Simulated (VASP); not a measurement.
# Ta4Ag4N3 (an interface model) in VASP: relaxation of the atoms with PBEsol+D3(BJ)

Aim: the relaxation of the atoms of Ta4Ag4N3 (an interface model) with PBEsol+D3(BJ).

Program: VASP 6.6.1. These are calculated values, not measurements. Logs are shortened: lines on timing, memory, paths and dates and some standing lists are left out, and cuts for length are marked.

### 1 The crystal as given

The cell holds a interface, 11 atoms: a = 2.909 Å, b = 2.909 Å, c = 30.398 Å, α = 90.00°, β = 90.00°, γ = 120.00°.

The cell was built by a generator and needn't be a form met in nature.

### 2 Relaxation of the atoms, PBEsol+D3(BJ)

Contents of INCAR:

```
SYSTEM = Ta4Ag4N3
PREC = Accurate
ENCUT = 520
EDIFF = 1E-7
ISMEAR = 1
SIGMA = 0.1
LREAL = .FALSE.
LASPH = .TRUE.
NELM = 120
ALGO = Normal
ISIF = 2
LWAVE = .FALSE.
LCHARG = .FALSE.
LDIPOL = .TRUE.
IDIPOL = 3
DIPOL = 0.5 0.5 0.467
GGA = PS
IVDW = 12
IBRION = 2
NSW = 90
EDIFFG = -0.02
KPAR = 4
```

Contents of KPOINTS:

```
regular mesh
0
G
  13 13 1
  0 0 0
```

Contents of POSCAR:

```
Ta4Ag4N3
1.0
    2.9092759800      0.0000000000      0.0000000000
   -1.4546379900      2.5195068800      0.0000000000
    0.0000000000      0.0000000000     30.3978581400
Ta N Ag
4 3 4
Selective dynamics
Direct
    0.0000000000      0.0000000000      0.1973823300  F F F
    0.0000000000      0.0000000000      0.2911290800  T T T
    0.0000000000      0.0000000000      0.3848758300  T T T
    0.0000000000      0.0000000000      0.4786225700  T T T
    0.3333330000      0.6666670000      0.2442557000  T T T
    0.3333330000      0.6666670000      0.3380024500  T T T
    0.3333330000      0.6666670000      0.4317492000  T T T
    0.0000000000      0.0000000000      0.5806034400  T T T
    0.6666670000      0.3333330000      0.6546060300  T T T
    0.3333330000      0.6666670000      0.7286150900  T T T
    1.0000000000      0.0000000000      0.8026176700  T T T
```

Potentials or basis: VASP PAW PBE potentials, release 64 (Ta_pv, N, Ag).

Run with:

```
> cat potpaw_PBE.64/Ta_pv/POTCAR potpaw_PBE.64/N/POTCAR potpaw_PBE.64/Ag/POTCAR > POTCAR
> mpirun -np 4 vasp_std > vasp.out
```

OUTCAR:

```text
SYSTEM = Ta4Ag4N3
   PREC = Accurate
   ENCUT = 520
   EDIFF = 1E-7
   ISMEAR = 1
   LREAL = .FALSE.
   LASPH = .TRUE.
   NELM = 120
   ISIF = 2
   GGA = PS
   IVDW = 12
   IBRION = 2
   NSW = 90
   EDIFFG = -0.02
 IVDW          = 12

 ion  position               nearest neighbor table
   1  0.000  0.000  0.197-   5 2.20   5 2.20   5 2.20   2 2.85
   2  0.000  0.000  0.291-   6 2.20   5 2.20   6 2.20   6 2.20   5 2.20   5 2.20   1 2.85   3 2.85

   3  0.000  0.000  0.385-   7 2.20   6 2.20   7 2.20   7 2.20   6 2.20   6 2.20   4 2.85   2 2.85

   4  0.000  0.000  0.479-   7 2.20   7 2.20   7 2.20   3 2.85   8 3.10
   5  0.333  0.667  0.244-   1 2.20   2 2.20   1 2.20   1 2.20   2 2.20   2 2.20
   6  0.333  0.667  0.338-   2 2.20   3 2.20   2 2.20   2 2.20   3 2.20   3 2.20
   7  0.333  0.667  0.432-   3 2.20   4 2.20   3 2.20   4 2.20   3 2.20   4 2.20
   8  0.000  0.000  0.581-   9 2.81   9 2.81   9 2.81   4 3.10
   9  0.667  0.333  0.655-   8 2.81   8 2.81   8 2.81  10 2.81  10 2.81  10 2.81
  10  0.333  0.667  0.729-  11 2.81  11 2.81  11 2.81   9 2.81   9 2.81   9 2.81
  11  0.000  0.000  0.803-  10 2.81  10 2.81  10 2.81

  LATTYP: Found a hexagonal cell.
 ALAT       =     2.9092759800
 C/A-ratio  =    10.4485990153

  Lattice vectors:

 A1 = (   2.9092759800,   0.0000000000,   0.0000000000)
 A2 = (  -1.4546379900,   2.5195068800,   0.0000000000)
 A3 = (   0.0000000000,   0.0000000000,  30.3978581400)

Analysis of symmetry for initial positions (statically):
=====================================================================
 Subroutine PRICEL returns:
 Original cell was already a primitive cell.

 Routine SETGRP: Setting up the symmetry group for a
 hexagonal supercell.

 Subroutine GETGRP returns: Found  6 space group operations
 (whereof  6 operations were pure point group operations)
 out of a pool of 24 trial point group operations.

The static configuration has the point symmetry C_3v.

Analysis of symmetry for dynamics (positions and initial velocities):
=====================================================================
 Subroutine PRICEL returns:
 Original cell was already a primitive cell.

 Routine SETGRP: Setting up the symmetry group for a
 hexagonal supercell.

 Subroutine GETGRP returns: Found  6 space group operations
 (whereof  6 operations were pure point group operations)
 out of a pool of 24 trial point group operations.

The dynamic configuration has the point symmetry C_3v.

Analysis of constrained symmetry for selective dynamics:
=====================================================================
 Subroutine PRICEL returns:
 Original cell was already a primitive cell.

 Routine SETGRP: Setting up the symmetry group for a
 hexagonal supercell.

 Subroutine GETGRP returns: Found  6 space group operations
 (whereof  6 operations were pure point group operations)
 out of a pool of 24 trial point group operations.

The constrained configuration has the point symmetry C_3v.

 Subroutine INISYM returns: Found  6 space group operations
 (whereof  6 operations are pure point group operations),
 and found     1 'primitive' translations

----------------------------------------------------------------------------------------

                                     Primitive cell

  volume of cell :     222.8145

  direct lattice vectors                    reciprocal lattice vectors
     2.909275980  0.000000000  0.000000000     0.343728133  0.198451532  0.000000000
    -1.454637990  2.519506880  0.000000000     0.000000000  0.396903064  0.000000000
     0.000000000  0.000000000 30.397858140     0.000000000  0.000000000  0.032897055

  length of vectors
     2.909275980  2.909275958 30.397858140     0.396903061  0.396903064  0.032897055

  position of ions in fractional coordinates (direct lattice)
     0.000000000  0.000000000  0.197382330
     0.000000000  0.000000000  0.291129080
     0.000000000  0.000000000  0.384875830
     0.000000000  0.000000000  0.478622570
     0.333333000  0.666667000  0.244255700
     0.333333000  0.666667000  0.338002450
     0.333333000  0.666667000  0.431749200
     0.000000000  0.000000000  0.580603440
     0.666667000  0.333333000  0.654606030
     0.333333000  0.666667000  0.728615090
     0.000000000  0.000000000  0.802617670

  ion indices of the primitive-cell ions
   primitive index   ion index
                 1           1
                 2           2
                 3           3
                 4           4
                 5           5
                 6           6
                 7           7
                 8           8
                 9           9
                10          10
                11          11

----------------------------------------------------------------------------------------

 KPOINTS: regular mesh

Automatic generation of k-mesh.
 Grid dimensions read from file:
 generate k-points for:   13   13    1

 Generating k-lattice:

  Cartesian coordinates                     Fractional coordinates (reciprocal lattice)
     0.026440626  0.015265502  0.000000000     0.076923077  0.000000000  0.000000000
     0.000000000  0.030531005  0.000000000     0.000000000  0.076923077  0.000000000
     0.000000000  0.000000000  0.032897055     0.000000000  0.000000000  1.000000000

  Length of vectors
     0.030531005  0.030531005  0.032897055

  Shift w.r.t. Gamma in fractional coordinates (k-lattice)
     0.000000000  0.000000000  0.000000000

 Subroutine IBZKPT returns following result:
 ===========================================

 Found     21 irreducible k-points:

 Following reciprocal coordinates:
            Coordinates               Weight
  0.000000  0.000000  0.000000      1.000000
  0.076923 -0.000000  0.000000      6.000000
  0.153846  0.000000  0.000000      6.000000
  0.230769 -0.000000  0.000000      6.000000
  0.307692  0.000000  0.000000      6.000000
  0.384615  0.000000  0.000000      6.000000
[... 13 lines left out ...]
  0.384615  0.230769  0.000000      6.000000
  0.307692  0.307692  0.000000      6.000000
   k-points           NKPTS =     21   k-points in BZ     NKDIM =     21   number of bands    NBANDS=     61
   number of dos      NEDOS =    301   number of ions     NIONS =     11
   total plane-waves  NPLWV = 138240
   dimension x,y,z NGX =    24 NGY =   24 NGZ =  240
   dimension x,y,z NGXF=    48 NGYF=   48 NGZF=  480
   ions per type =               4   3   4
   NGX,Y,Z   is equivalent  to a cutoff of  13.71, 13.71, 13.13 a.u.
   NGXF,Y,Z  is equivalent  to a cutoff of  27.43, 27.43, 26.25 a.u.
 SYSTEM =  Ta4Ag4N3
   PREC   = accura    normal or accurate (medium, high low for compatibility)
   ISTART =      0    job   : 0-new  1-cont  2-samecut
   ICHARG =      2    charge: 1-file 2-atom 10-const
   ISPIN  =      1    spin polarized calculation?
   LNONCOLLINEAR =      F non collinear calculations
   LSORBIT =      F    spin-orbit coupling
   LASPH  =      T    aspherical Exc in radial PAW
   ENCUT  =  520.0 eV  38.22 Ry    6.18 a.u.   5.41  5.41 56.52*2*pi/ulx,y,z
   NELM   =    120;   NELMIN=  2; NELMDL= -5     # of ELM steps
   EDIFF  = 0.1E-06   stopping-criterion for ELM
   LREAL  =      F    real-space projection
   EDIFFG = -.2E-01   stopping-criterion for IOM
   NSW    =     90    number of steps for IOM
   IBRION =      2    ionic relax: 0-MD 1-quasi-New 2-CG
   NFREE  =      1    steps in history (QN), initial steepest desc. (CG)
   ISIF   =      2    stress and relaxation
   ISYM   =      2    0-nonsym 1-usesym 2-fastsym
   POTIM  = 0.5000    time-step for ionic-motion
   TEBEG  =    0.0;   TEEND  =   0.0 temperature during run
   PSTRESS=    0.0 pullay stress
   NELECT =     103.0000    total number of electrons
   NUPDOWN=      -1.0000    fix difference up-down
   EMIN   =  10.00;   EMAX   =-10.00  energy-range for DOS
   EFERMI =   0.00;   METHOD = LEGACY
   ISMEAR =     1;   SIGMA  =   0.10  broadening in eV -4-tet -1-fermi 0-gaus
   EFERMI_NEDOS =   21; number of points for ismear=-14 and -15
   IALGO  =     38    algorithm
   IMIX   =      4    mixing-type and parameters
     AMIX     =   0.40;   BMIX     =  1.00
     AMIX_MAG =   1.60;   BMIX_MAG =  1.00
  volume/ion in A,a.u.               =      20.26       136.69
  Fermi-wavevector in a.u.,A,eV,Ry     =   1.265822  2.392057 21.800699  1.602306
  Thomas-Fermi vector in A             =   2.399055
   LORBIT       =      0    0 simple, 1 ext, 2 COOP (PROOUT), +10 PAW based schemes
   GGA     = PS    functional components
   LHFCALC =     F    Hartree Fock is set to
   AEXX    =    0.0000 exact exchange contribution
   IVDW    =    12    specifies the selected vdW correction
   LEPSILON=     F    determine dielectric tensor
   LRPA    =     F    only Hartree local field effects (RPA)
 conjugate gradient relaxation of ions
 non-spin polarized calculation
 Methfessel and Paxton  Order N= 1 SIGMA  =   0.10
  energy-cutoff  :      520.00
  volume of cell :      222.81
 maximum number of plane-waves:      6125
 NGX is ok and might be reduce to    24
   NGX = 11   NGY = 11   NGZ =113

--------------------------------------- Ionic step        1  -------------------------------------------

 number of electron     103.0000010 magnetization

 Free energy of the ion-electron system (eV)
  ---------------------------------------------------
  ext. energy  EPLUGINS =         0.00000000
  ---------------------------------------------------
  free energy    TOTEN  =       -93.94548851 eV

  energy without entropy =      -93.94317725  energy(sigma->0) =      -93.94471809

------------------------ aborting loop because EDIFF is reached ----------------------------------------

 Edisp (eV)   -4.84334

 E8    (eV) :    -3.3584

  FORCE on cell =-STRESS in cart. coord.  units (eV):
  Direction    XX          YY          ZZ          XY          YZ          ZX
  --------------------------------------------------------------------------------------
  -------------------------------------------------------------------------------------
  Total      -7.40383    -7.40383    -1.32356     0.00000     0.00000    -0.00000
  in kB     -53.23822   -53.23822    -9.51726     0.00000     0.00000    -0.00000
  external pressure =      -38.66 kB  Pullay stress =        0.00 kB
[... 124 lines left out ...]
  FREE ENERGIE OF THE ION-ELECTRON SYSTEM (eV)
  ---------------------------------------------------
  free  energy   TOTEN  =       -98.8735855313 eV

  energy  without entropy=      -98.8724865921  energy(sigma->0) =      -98.87321922

 dipolmoment           0.000000      0.000000      0.003778 electrons x Angstroem

[... ionic steps 4 to 36 ...]

--------------------------------------- Ionic step       37  -------------------------------------------

 number of electron     103.0000003 magnetization

------------------------ aborting loop because EDIFF is reached ----------------------------------------

 Edisp (eV)   -4.91809

 E8    (eV) :    -3.4107
[... 87 lines left out ...]
  energy  without entropy=      -99.0649384763  energy(sigma->0) =      -99.06443686

--------------------------------------- Ionic step       39  -------------------------------------------

 number of electron     103.0000004 magnetization

 dipolmoment           0.000000      0.000000     -0.030136 electrons x Angstroem

 Free energy of the ion-electron system (eV)
  ---------------------------------------------------
  ext. energy  EPLUGINS =         0.00000000
  ---------------------------------------------------
  free energy    TOTEN  =       -94.14593577 eV

  energy without entropy =      -94.14669158  energy(sigma->0) =      -94.14618771

 E-fermi :   3.8331     XC(G=0):  -9.3197

 val. band max:        3.7898333370   @ k =   0.0769  -0.0000   0.0000
 cond. band min:       3.8444859934   @ k =   0.3846   0.2308   0.0000
 fundamental gap:      0.0546526564
 Fermi energy:         3.8331476557

 k-point     1 :       0.0000    0.0000    0.0000
  band No.  band energies     occupation
      1     -31.6326      2.00000
      2     -31.2983      2.00000
      3     -30.9407      2.00000
      4     -30.7590      2.00000
      5     -30.4704      2.00000
      6     -30.4704      2.00000
[... 1333 lines left out ...]
     60       7.6921      0.00000
     61       8.0245      0.00000

------------------------ aborting loop because EDIFF is reached ----------------------------------------

 vacuum level on the upper side and lower side of the slab       (xc-potential included)        -0.750         0.122

 Edisp (eV)   -4.91831

 E8    (eV) :    -3.4108

  FORCE on cell =-STRESS in cart. coord.  units (eV):
  Direction    XX          YY          ZZ          XY          YZ          ZX
  --------------------------------------------------------------------------------------
  -------------------------------------------------------------------------------------
  Total      -7.83239    -7.83239    -0.77964     0.00000     0.00000    -0.00000
  in kB     -56.31988   -56.31988    -5.60613     0.00000     0.00000    -0.00000
  external pressure =      -39.42 kB  Pullay stress =        0.00 kB
[... 26 lines left out ...]
  FREE ENERGIE OF THE ION-ELECTRON SYSTEM (eV)
  ---------------------------------------------------
  free  energy   TOTEN  =       -99.0642499862 eV

  energy  without entropy=      -99.0650057988  energy(sigma->0) =      -99.06450192

 reached required accuracy - stopping structural energy minimisation

 vacuum level on the upper side and lower side of the slab         7.865         8.748
```

Wall time 83 min (4 MPI ranks of Intel Xeon Platinum 8488C (Sapphire Rapids), shared host); peak memory 0.57 GiB.

What came out:

```
Free energy                : -99.0642 eV
Energy gained by relaxing  : 25.0 meV/atom
Ionic steps                : 39
Band gap on the k mesh     : none (metal or under the smearing width)
Dispersion energy per atom : -0.447 eV
```

Step by step:
| step | energy change (eV) | largest force (eV/Å) | pressure (GPa) |
| --- | --- | --- | --- |
| 1 | 0.0000 | 1.3040 | -3.87 |
| 2 | -0.0829 | 0.7265 | -4.68 |
| 3 | -0.0848 | 0.7422 | -4.79 |
| 4 | -0.1380 | 0.5419 | -5.28 |
| 5 | -0.1441 | 0.6925 | -5.46 |
| 6 | -0.1821 | 0.5026 | -5.61 |
| 7 | -0.1956 | 0.4535 | -5.71 |
| 8 | -0.2062 | 0.2799 | -5.71 |
| 9 | -0.2105 | 0.3152 | -5.68 |
| 10 | -0.2179 | 0.3132 | -5.66 |
| 11 | -0.2190 | 0.3680 | -5.64 |
| 12 | -0.2234 | 0.4605 | -5.67 |
| 13 | -0.2244 | 0.5328 | -5.69 |
| 14 | -0.2280 | 0.5282 | -5.66 |
| 15 | -0.2311 | 0.5158 | -5.60 |
| 16 | -0.2346 | 0.4935 | -5.56 |
| 17 | -0.2411 | 0.4241 | -5.43 |
| 18 | -0.2356 | 0.6233 | -5.12 |
| 19 | -0.2421 | 0.3854 | -5.35 |
| 20 | -0.2469 | 0.3301 | -5.29 |
| 21 | -0.2538 | 0.2065 | -5.09 |
| 22 | -0.2593 | 0.2170 | -4.95 |
| 23 | -0.2653 | 0.3661 | -4.56 |
| 24 | -0.2683 | 0.3767 | -4.35 |
| 25 | -0.2683 | 0.3775 | -4.33 |
| 26 | -0.2693 | 0.3453 | -4.31 |
| 27 | -0.2709 | 0.2688 | -4.26 |
| 28 | -0.2713 | 0.2316 | -4.16 |
| 29 | -0.2716 | 0.1805 | -4.20 |
| 30 | -0.2723 | 0.1570 | -4.20 |
| 31 | -0.2734 | 0.0951 | -4.16 |
| 32 | -0.2734 | 0.0864 | -4.16 |
| 33 | -0.2739 | 0.0695 | -4.13 |
| 34 | -0.2743 | 0.1010 | -4.09 |
| 35 | -0.2748 | 0.0541 | -4.05 |
| 36 | -0.2752 | 0.0652 | -3.97 |
| 37 | -0.2753 | 0.0539 | -3.95 |
| 38 | -0.2754 | 0.0574 | -3.94 |
| 39 | -0.2754 | 0.0526 | -3.94 |

Final structure:
```cif
data_structure
_symmetry_space_group_name_H-M 'P 1'
_symmetry_Int_Tables_number 1
_cell_length_a 2.9093
_cell_length_b 2.9093
_cell_length_c 30.3979
_cell_angle_alpha 90.000
_cell_angle_beta 90.000
_cell_angle_gamma 120.000
_cell_volume 222.81
loop_
_atom_site_label
_atom_site_type_symbol
_atom_site_fract_x
_atom_site_fract_y
_atom_site_fract_z
_atom_site_occupancy
Ta1 Ta 0.00000 0.00000 0.19738 1
Ta2 Ta 0.00000 0.00000 0.29150 1
Ta3 Ta 0.00000 0.00000 0.38592 1
Ta4 Ta 0.00000 0.00000 0.48021 1
N1 N 0.33333 0.66667 0.24511 1
N2 N 0.33333 0.66667 0.33871 1
N3 N 0.33333 0.66667 0.43231 1
Ag1 Ag 0.00000 0.00000 0.56855 1
Ag2 Ag 0.66667 0.33333 0.64380 1
Ag3 Ag 0.33333 0.66667 0.71821 1
Ag4 Ag 0.00000 0.00000 0.79303 1
```

Caveat: the PAW data sets were made with another functional, which shifts forces and pressure a little. Spin-orbit coupling is left out, which matters for the levels of Ta.
